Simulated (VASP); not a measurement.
Input:

```xyz
2
Lattice="0.0000 2.2540 2.2540 2.2540 0.0000 2.2540 2.2540 2.2540 0.0000" Properties=species:S:1:pos:R:3 pbc="T T T"
Nb     0.0203    -0.0017    -0.0270
C      2.2337     2.2557     2.2811
```

All values below come from PBE GGA, VASP's PBE PAW potentials (set 64) (plane waves; VASP 6.6.1). Settings: 400 eV cut-off, 9×9×9 Γ-centred mesh, Fermi-Dirac smearing of 0.14 eV, potentials Nb_sv C.

At this cut-off the stress carries a Pulay error, which pulls relaxed volumes low.

Task: What does the run give for the energy per atom (σ→0), pressure?

Result: 
* **energy per atom (σ→0)**: -10.259 eV/atom
* **pressure**: -5.36 GPa

Total energies compare only between runs with the same potentials, cut-off and functional.

The structure comes from a computed database's NbC entry; how it stands against other phases isn't given here. The cell was not relaxed at this level, atoms are displaced from their ideal sites. The electron count is odd and the run is not spin-polarised, which forces a metal. VASP warned that the highest band is occupied, so more bands are needed.
